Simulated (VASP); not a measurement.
Level of theory: PBE GGA, VASP's PBE PAW potentials (set 64) (plane waves; VASP 6.6.1).

Input for VASP

**INCAR**
```
SYSTEM=HfN(110) slab
LWAVE=T
LREAL=F
ALGO=Normal   # blocked Davidson
LDIPOL=T
LASPH=T   # aspherical one-centre terms
SIGMA=0.1
ISMEAR=1   # Methfessel-Paxton
LMAXMIX=6   # l cut-off of mixed one-centre charges
LCHARG=F
EDIFF=1E-5   # SCF stop (eV)
PREC=Normal
NELMIN=4
ISIF=2
EDIFFG=-0.03   # ionic stop
NELM=100   # most electronic steps
ENCUT=450   # plane-wave cut-off (eV)
IBRION=2
GGA=PE
NSW=50
DIPOL=0.5 0.5 0.5
IDIPOL=3
```

KPOINTS:
```
Automatic mesh
0
Gamma
9 6 1
0 0 0
```

### POSCAR
```
HfN(110) slab
1
    3.2062957394    -0.0000000000    -0.0000000000
   -0.0000000000     4.5343864245     0.0000000000
    0.0000000000     0.0000000000    24.6666287743
Hf N
6 6
Direct
  0.0000000000   0.0000000000   0.3375190000
  0.5000000000   0.5000000000   0.4025110000
  0.0000000000   0.0000000000   0.4675040000
  0.5000000000   0.5000000000   0.5324960000
  0.0000000000   0.0000000000   0.5974890000
  0.5000000000   0.5000000000   0.6624810000
  0.5000000000   0.0000000000   0.4025110000
  0.0000000000   0.5000000000   0.3375190000
  0.5000000000   0.0000000000   0.5324960000
  0.0000000000   0.5000000000   0.4675040000
  0.5000000000   0.0000000000   0.6624810000
  0.0000000000   0.5000000000   0.5974890000
```

POTCAR, in this order: Hf_pv N (PBE.64 set). Program: vasp_std.

Output of the run:

**OSZICAR**
```
...
DAV:  25    -0.125432979923E+03   -0.11490E-04   -0.10852E-06  1366   0.570E-03    0.606E-03
DAV:  26    -0.125432993005E+03   -0.13082E-04   -0.93859E-07  1382   0.394E-03    0.304E-03
DAV:  27    -0.125433006047E+03   -0.13042E-04   -0.60884E-07  1398   0.226E-03    0.197E-03
DAV:  28    -0.125433013959E+03   -0.79119E-05   -0.32567E-07  1392   0.123E-03
   1 F= -.12543301E+03 E0= -.12543277E+03  d E =-.125433E+03
       N       E                     dE             d eps       ncg     rms          rms(c)
DAV:   1    -0.125336564514E+03    0.96442E-01   -0.12555E+02  2160   0.517E+01    0.124E+01
DAV:   2    -0.125834550840E+03   -0.49799E+00   -0.53597E+00  2562   0.101E+01    0.486E+00
DAV:   3    -0.125814967808E+03    0.19583E-01   -0.32832E-01  2684   0.240E+00    0.348E+00
DAV:   4    -0.125829271431E+03   -0.14304E-01   -0.29431E-01  2634   0.206E+00    0.169E+00
DAV:   5    -0.125809591524E+03    0.19680E-01   -0.18801E-01  2726   0.184E+00    0.472E-01
DAV:   6    -0.125809089164E+03    0.50236E-03   -0.24094E-02  2602   0.677E-01    0.359E-01
DAV:   7    -0.125808737737E+03    0.35143E-03   -0.22964E-03  2512   0.204E-01    0.198E-01
DAV:   8    -0.125808668661E+03    0.69076E-04   -0.87909E-04  2770   0.125E-01    0.577E-02
DAV:   9    -0.125808660355E+03    0.83054E-05   -0.16964E-04  2716   0.592E-02    0.503E-02
DAV:  10    -0.125808662176E+03   -0.18209E-05   -0.20824E-05  1770   0.190E-02
   2 F= -.12580866E+03 E0= -.12580822E+03  d E =-.375648E+00
       N       E                     dE             d eps       ncg     rms          rms(c)
DAV:   1    -0.125800804700E+03    0.78557E-02   -0.66181E+00  2160   0.119E+01    0.316E+00
DAV:   2    -0.125824452617E+03   -0.23648E-01   -0.26318E-01  2564   0.228E+00    0.119E+00
DAV:   3    -0.125824322623E+03    0.12999E-03   -0.32326E-02  2672   0.674E-01    0.966E-01
DAV:   4    -0.125824019732E+03    0.30289E-03   -0.24783E-02  2676   0.632E-01    0.429E-01
DAV:   5    -0.125823040283E+03    0.97945E-03   -0.74580E-03  2770   0.396E-01    0.841E-02
DAV:   6    -0.125823073335E+03   -0.33052E-04   -0.81164E-04  2552   0.127E-01    0.764E-02
DAV:   7    -0.125823053080E+03    0.20256E-04   -0.10592E-04  2544   0.479E-02    0.324E-02
DAV:   8    -0.125823052114E+03    0.96534E-06   -0.23170E-05  1688   0.234E-02
   3 F= -.12582305E+03 E0= -.12582248E+03  d E =-.390038E+00
       N       E                     dE             d eps       ncg     rms          rms(c)
DAV:   1    -0.125822653746E+03    0.39933E-03   -0.76225E-02  2184   0.128E+00    0.347E-01
DAV:   2    -0.125822925414E+03   -0.27167E-03   -0.30311E-03  2576   0.246E-01    0.132E-01
DAV:   3    -0.125822925209E+03    0.20465E-06   -0.38885E-04  2664   0.733E-02    0.105E-01
DAV:   4    -0.125822923361E+03    0.18481E-05   -0.30819E-04  2340   0.714E-02    0.470E-02
DAV:   5    -0.125822911235E+03    0.12126E-04   -0.91833E-05  2082   0.438E-02    0.926E-03
DAV:   6    -0.125822911992E+03   -0.75742E-06   -0.83893E-06  1354   0.136E-02
   4 F= -.12582291E+03 E0= -.12582232E+03  d E =-.389898E+00
       N       E                     dE             d eps       ncg     rms          rms(c)
DAV:   1    -0.125822849643E+03    0.61592E-04   -0.92393E-01  2160   0.467E+00    0.105E+00
DAV:   2    -0.125826033527E+03   -0.31839E-02   -0.36559E-02  2326   0.849E-01    0.524E-01
DAV:   3    -0.125826050085E+03   -0.16558E-04   -0.30303E-03  2696   0.254E-01    0.245E-01
DAV:   4    -0.125826268811E+03   -0.21873E-03   -0.44935E-03  2646   0.254E-01    0.299E-01
DAV:   5    -0.125825956644E+03    0.31217E-03   -0.13574E-03  2658   0.160E-01    0.750E-02
DAV:   6    -0.125825959660E+03   -0.30154E-05   -0.10755E-04  2616   0.455E-02    0.274E-02
DAV:   7    -0.125825957803E+03    0.18563E-05   -0.13366E-05  1650   0.151E-02
   5 F= -.12582596E+03 E0= -.12582542E+03  d E =-.304581E-02
       N       E                     dE             d eps       ncg     rms          rms(c)
DAV:   1    -0.125825298121E+03    0.66154E-03   -0.34374E-01  2160   0.285E+00    0.646E-01
DAV:   2    -0.125826487837E+03   -0.11897E-02   -0.13588E-02  2338   0.519E-01    0.316E-01
DAV:   3    -0.125826491336E+03   -0.34984E-05   -0.10155E-03  2696   0.147E-01    0.149E-01
DAV:   4    -0.125826564358E+03   -0.73022E-04   -0.14074E-03  2630   0.143E-01    0.167E-01
DAV:   5    -0.125826465337E+03    0.99020E-04   -0.45484E-04  2266   0.925E-02    0.404E-02
DAV:   6    -0.125826466817E+03   -0.14792E-05   -0.32866E-05  1992   0.261E-02
   6 F= -.12582647E+03 E0= -.12582597E+03  d E =-.355482E-02
       N       E                     dE             d eps       ncg     rms          rms(c)
DAV:   1    -0.125826473198E+03   -0.78602E-05   -0.40651E-01  2160   0.292E+00    0.530E-01
DAV:   2    -0.125827640790E+03   -0.11676E-02   -0.14014E-02  2480   0.532E-01    0.242E-01
DAV:   3    -0.125827626933E+03    0.13857E-04   -0.15968E-03  2648   0.151E-01    0.196E-01
DAV:   4    -0.125827614305E+03    0.12628E-04   -0.82357E-04  2428   0.123E-01    0.875E-02
DAV:   5    -0.125827586660E+03    0.27645E-04   -0.31425E-04  2376   0.778E-02    0.200E-02
DAV:   6    -0.125827585044E+03    0.16164E-05   -0.33373E-05  1684   0.282E-02
   7 F= -.12582759E+03 E0= -.12582713E+03  d E =-.111823E-02
       N       E                     dE             d eps       ncg     rms          rms(c)
DAV:   1    -0.125827229448E+03    0.35721E-03   -0.22148E-01  2160   0.216E+00    0.389E-01
DAV:   2    -0.125827868617E+03   -0.63917E-03   -0.76237E-03  2480   0.392E-01    0.177E-01
DAV:   3    -0.125827861068E+03    0.75489E-05   -0.80248E-04  2656   0.108E-01    0.141E-01
DAV:   4    -0.125827858300E+03    0.27676E-05   -0.43367E-04  2218   0.883E-02    0.641E-02
DAV:   5    -0.125827842414E+03    0.15886E-04   -0.17854E-04  2154   0.586E-02    0.143E-02
DAV:   6    -0.125827841536E+03    0.87806E-06   -0.17491E-05  1564   0.210E-02
   8 F= -.12582784E+03 E0= -.12582741E+03  d E =-.137472E-02
       N       E                     dE             d eps       ncg     rms          rms(c)
DAV:   1    -0.125827886000E+03   -0.43585E-04   -0.37221E-01  2160   0.279E+00    0.310E-01
DAV:   2    -0.125828556107E+03   -0.67011E-03   -0.78193E-03  2390   0.375E-01    0.249E-01
DAV:   3    -0.125828529396E+03    0.26711E-04   -0.28299E-04  2844   0.704E-02    0.166E-01
DAV:   4    -0.125828522343E+03    0.70528E-05   -0.18510E-04  2408   0.623E-02    0.441E-02
DAV:   5    -0.125828517797E+03    0.45458E-05   -0.23873E-04  2272   0.622E-02    0.363E-02
DAV:   6    -0.125828512696E+03    0.51017E-05   -0.18266E-05  1634   0.206E-02
   9 F= -.12582851E+03 E0= -.12582810E+03  d E =-.671159E-03
       N       E                     dE             d eps       ncg     rms          rms(c)
DAV:   1    -0.125828273086E+03    0.24471E-03   -0.24271E-01  2160   0.226E+00    0.252E-01
DAV:   2    -0.125828704649E+03   -0.43156E-03   -0.51167E-03  2388   0.305E-01    0.200E-01
DAV:   3    -0.125828689351E+03    0.15298E-04   -0.23202E-04  2826   0.623E-02    0.132E-01
DAV:   4    -0.125828701381E+03   -0.12030E-04   -0.25628E-04  2258   0.692E-02    0.606E-02
DAV:   5    -0.125828680150E+03    0.21231E-04   -0.25373E-04  2270   0.644E-02    0.220E-02
DAV:   6    -0.125828679269E+03    0.88069E-06   -0.10599E-05  1510   0.165E-02
  10 F= -.12582868E+03 E0= -.12582828E+03  d E =-.837733E-03
       N       E                     dE             d eps       ncg     rms          rms(c)
DAV:   1    -0.125828491541E+03    0.18861E-03   -0.77827E-02  2160   0.128E+00    0.298E-01
DAV:   2    -0.125828786155E+03   -0.29461E-03   -0.33095E-03  2308   0.248E-01    0.123E-01
DAV:   3    -0.125828785333E+03    0.82192E-06   -0.14938E-04  2800   0.583E-02    0.628E-02
DAV:   4    -0.125828790727E+03   -0.53936E-05   -0.87527E-05  2176   0.361E-02
  11 F= -.12582879E+03 E0= -.12582839E+03  d E =-.111457E-03
```

### OUTCAR
```
------------------------ aborting loop because EDIFF is reached ----------------------------------------
  FORCE on cell =-STRESS in cart. coord.  units (eV):
  Direction    XX          YY          ZZ          XY          YZ          ZX
  --------------------------------------------------------------------------------------
  Total        0.9842598    -11.3222338     -0.7804872      0.0000000      0.0000000      0.0000000
  in kB        4.3973234    -50.5837239     -3.4869399      0.0000000      0.0000000      0.0000000
  external PRESSURE =     -16.5577802 kB  Pullay stress =       0.0000000 kB
  volume of cell :      358.62
      direct lattice vectors                 reciprocal lattice vectors
     3.206295739  0.000000000  0.000000000     0.311886389  0.000000000  0.000000000
     0.000000000  4.534386425  0.000000000     0.000000000  0.220537005  0.000000000
     0.000000000  0.000000000 24.666628774     0.000000000  0.000000000  0.040540603
 POSITION                                       TOTAL-FORCE (eV/Angst)
 -----------------------------------------------------------------------------------
      0.00000      0.00000      8.41003         0.000000      0.000000      0.001280
      1.60315      2.26719      9.83708         0.000000      0.000000      0.004875
      0.00000      0.00000     11.50274         0.000000      0.000000      0.002135
      1.60315      2.26719     13.16389         0.000000      0.000000     -0.002135
      0.00000      0.00000     14.82955         0.000000      0.000000     -0.004875
      1.60315      2.26719     16.25660         0.000000      0.000000     -0.001280
      1.60315      0.00000      9.90070         0.000000      0.000000      0.003291
      0.00000      2.26719      8.40557         0.000000      0.000000     -0.007851
      1.60315      0.00000     13.12987         0.000000      0.000000      0.002364
      0.00000      2.26719     11.53676         0.000000      0.000000     -0.002364
      1.60315      0.00000     16.26106         0.000000      0.000000      0.007851
      0.00000      2.26719     14.76593         0.000000      0.000000     -0.003291
 -----------------------------------------------------------------------------------
    total drift:                                0.000000      0.000000      0.000000
  FREE ENERGIE OF THE ION-ELECTRON SYSTEM (eV)
  ---------------------------------------------------
  free  energy   TOTEN  =      -125.8287907266 eV

  energy  without entropy=     -125.8276007903  energy(sigma->0) =     -125.82839408

 reached required accuracy - stopping structural energy minimisation
```
(Selected blocks of OUTCAR.)

### CONTCAR
```
HfN(110) slab
   1.00000000000000
     3.2062957393999998    0.0000000000000000    0.0000000000000000
     0.0000000000000000    4.5343864245000001    0.0000000000000000
     0.0000000000000000    0.0000000000000000   24.6666287743000012
  Hf              N
     6     6
Direct
     0.0000000000000000    0.0000000000000000    0.3409477913275756
     0.5000000000000000    0.5000000000000000    0.3988011202629487
     0.0000000000000000    0.0000000000000000    0.4663279417747951
     0.5000000000000000    0.5000000000000000    0.5336720582252049
     0.0000000000000000    0.0000000000000000    0.6011988797370511
     0.5000000000000000    0.5000000000000000    0.6590522086724244
     0.5000000000000000    0.0000000000000000    0.4013801637002721
     0.0000000000000000    0.5000000000000000    0.3407668691031902
     0.5000000000000000    0.0000000000000000    0.5322929757381445
     0.0000000000000000    0.5000000000000000    0.4677070242618555
     0.5000000000000000    0.0000000000000000    0.6592331308968099
     0.0000000000000000    0.5000000000000000    0.5986198362997279
```

At this cut-off the stress carries a Pulay error, which pulls relaxed volumes low.

The cell is a thin slab with vacuum, built from HfN (rock salt): (110) face.
